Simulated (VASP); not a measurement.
Method: PBEsol GGA, VASP's PBE PAW potentials (set 64) (plane waves; VASP).

A VASP calculation is set up with these files.

File POSCAR:
```
Y(NiP)2
1
   -1.9295000000     1.9295000000     4.6660000000
    1.9295000000    -1.9295000000     4.6660000000
    1.9295000000     1.9295000000    -4.6660000000
P Ni Y
2 2 1
Direct
  0.3750000000   0.3750000000   0.0000000000
  0.6250000000   0.6250000000   0.0000000000
  0.7500000000   0.2500000000   0.5000000000
  0.2500000000   0.7500000000   0.5000000000
  0.0000000000   0.0000000000   0.0000000000
```

### KPOINTS
```
Automatic
0
G
6 6 6
0 0 0
```

### INCAR
```
SYSTEM = Y(NiP)2
PREC = Accurate
ENCUT = 300
EDIFF = 1E-6
NELM = 100
ALGO = Normal
LREAL = .FALSE.
LASPH = .TRUE.
ISMEAR = 0
SIGMA = 0.2
GGA = PS
LMAXMIX = 4
LWAVE = .FALSE.
LCHARG = .FALSE.
ISIF = 2
ISPIN = 2
MAGMOM = 0.0 0.0 2.0 2.0 0.0
LORBIT = 11
```

POTCAR, in this order: P Ni Y_sv (PBE.64 set). Program: vasp_std.

Output

OUTCAR:
```
 ion  position               nearest neighbor table
   1  0.375  0.375  0.000-   3 2.25   4 2.25   4 2.25   3 2.25   2 2.33   5 2.97   5 2.97   5 2.97
                             5 2.97   5 3.50
   2  0.625  0.625  0.000-   4 2.25   3 2.25   3 2.25   4 2.25   1 2.33   5 2.97   5 2.97   5 2.97
                             5 2.97   5 3.50
   3  0.750  0.250  0.500-   1 2.25   2 2.25   1 2.25   2 2.25   4 2.73   4 2.73   4 2.73   4 2.73
                             5 3.03   5 3.03   5 3.03   5 3.03
   4  0.250  0.750  0.500-   1 2.25   2 2.25   1 2.25   2 2.25   3 2.73   3 2.73   3 2.73   3 2.73
                             5 3.03   5 3.03   5 3.03   5 3.03
   5  0.000  0.000  0.000-   2 2.97   2 2.97   2 2.97   1 2.97   2 2.97   1 2.97   1 2.97   1 2.97
                             4 3.03   3 3.03   4 3.03   3 3.03   3 3.03   3 3.03   4 3.03   4 3.03
  LATTYP: Found a body centered tetragonal cell.
 ALAT       =     3.8590000000
 C/A-ratio  =     2.4182430682
 Subroutine PRICEL returns:
 Original cell was already a primitive cell.
 Subroutine GETGRP returns: Found 16 space group operations
The static configuration has the point symmetry D_4h.
The dynamic configuration has the point symmetry D_4h.
The overall configuration has the point symmetry D_4h.
 Subroutine INISYM returns: Found 16 space group operations
 Subroutine IBZKPT returns following result:
 Found     30 irreducible k-points:

 Following reciprocal coordinates:
...
```

### OSZICAR
```
       N       E                     dE             d eps       ncg     rms          rms(c)
DAV:   1     0.206483981753E+03    0.20648E+03   -0.13470E+04  3120   0.116E+03
DAV:   2    -0.228316966445E+02   -0.22932E+03   -0.22390E+03  3144   0.311E+02
DAV:   3    -0.382675667268E+02   -0.15436E+02   -0.14952E+02  3960   0.836E+01
DAV:   4    -0.389803429951E+02   -0.71278E+00   -0.70835E+00  5120   0.168E+01
DAV:   5    -0.389958108274E+02   -0.15468E-01   -0.15452E-01  4240   0.196E+00    0.411E+01
DAV:   6    -0.471020679892E+02   -0.81063E+01   -0.11408E+02  4090   0.141E+02    0.337E+01
DAV:   7    -0.358069285102E+02    0.11295E+02   -0.39363E+01  3968   0.107E+02    0.155E+01
DAV:   8    -0.370682158889E+02   -0.12613E+01   -0.13504E+01  4986   0.295E+01    0.153E+01
DAV:   9    -0.361760763633E+02    0.89214E+00   -0.38493E+00  4504   0.235E+01    0.558E+00
DAV:  10    -0.362548639584E+02   -0.78788E-01   -0.24061E-01  4550   0.449E+00    0.299E+00
DAV:  11    -0.362581035665E+02   -0.32396E-02   -0.30856E-02  4892   0.173E+00    0.108E+00
DAV:  12    -0.362602215028E+02   -0.21179E-02   -0.13846E-02  4614   0.131E+00    0.462E-01
DAV:  13    -0.362603029687E+02   -0.81466E-04   -0.10447E-03  4484   0.222E-01    0.251E-01
DAV:  14    -0.362601183059E+02    0.18466E-03   -0.39304E-04  4824   0.255E-01    0.138E-01
DAV:  15    -0.362600170646E+02    0.10124E-03   -0.28089E-04  4934   0.185E-01    0.507E-02
DAV:  16    -0.362600089593E+02    0.81053E-05   -0.63250E-05  5100   0.757E-02    0.125E-02
DAV:  17    -0.362600097811E+02   -0.82181E-06   -0.38818E-06  3478   0.160E-02
   1 F= -.36260010E+02 E0= -.36245594E+02  d E =-.288308E-01  mag=    -0.0003
```

### OUTCAR
```
------------------------ aborting loop because EDIFF is reached ----------------------------------------
  FORCE on cell =-STRESS in cart. coord.  units (eV):
  Direction    XX          YY          ZZ          XY          YZ          ZX
  --------------------------------------------------------------------------------------
  Total       -1.1815739     -1.1815739     -1.1994436      0.0000000      0.0000000      0.0000000
  in kB      -27.2443956    -27.2443956    -27.6564293      0.0000000      0.0000000      0.0000000
  external PRESSURE =     -27.3817401 kB  Pullay stress =       0.0000000 kB
  volume of cell :       69.49
      direct lattice vectors                 reciprocal lattice vectors
    -1.929500000  1.929500000  4.666000000     0.000000000  0.259134491  0.107158165
     1.929500000 -1.929500000  4.666000000     0.259134491  0.000000000  0.107158165
     1.929500000  1.929500000 -4.666000000     0.259134491  0.259134491  0.000000000
  FREE ENERGIE OF THE ION-ELECTRON SYSTEM (eV)
  ---------------------------------------------------
  free  energy   TOTEN  =       -36.2600097811 eV

  energy  without entropy=      -36.2311789776  energy(sigma->0) =      -36.24559438

 total charge

# of ion       s       p       d       f       tot
--------------------------------------------------
    1        0.993   1.464   0.000   0.000   2.458
    2        0.993   1.464   0.000   0.000   2.458
    3        0.467   0.614   8.503   0.000   9.584
    4        0.467   0.614   8.503   0.000   9.584
    5        2.161   6.369   1.136   0.060   9.726
--------------------------------------------------
tot          5.083  10.525  18.141   0.060  33.810

 magnetization (x)

# of ion       s       p       d       f       tot
--------------------------------------------------
    1        0.000   0.000   0.000   0.000   0.000
    2        0.000   0.000   0.000   0.000   0.000
    3        0.000   0.000  -0.000   0.000  -0.000
    4        0.000   0.000  -0.000   0.000  -0.000
    5        0.000   0.000   0.000   0.000   0.000
--------------------------------------------------
tot          0.000   0.000  -0.000   0.000  -0.000
```
(Selected blocks of OUTCAR.)

At this cut-off the stress carries a Pulay error, which pulls relaxed volumes low.

The structure comes from a measured Ni2YP2 entry of the Crystallography Open Database, whose conditions weren't checked. The cell was not relaxed at this level. The k-mesh is coarse (spacing up to 0.38 per Å, 2π included), so the numbers may not be converged in it.
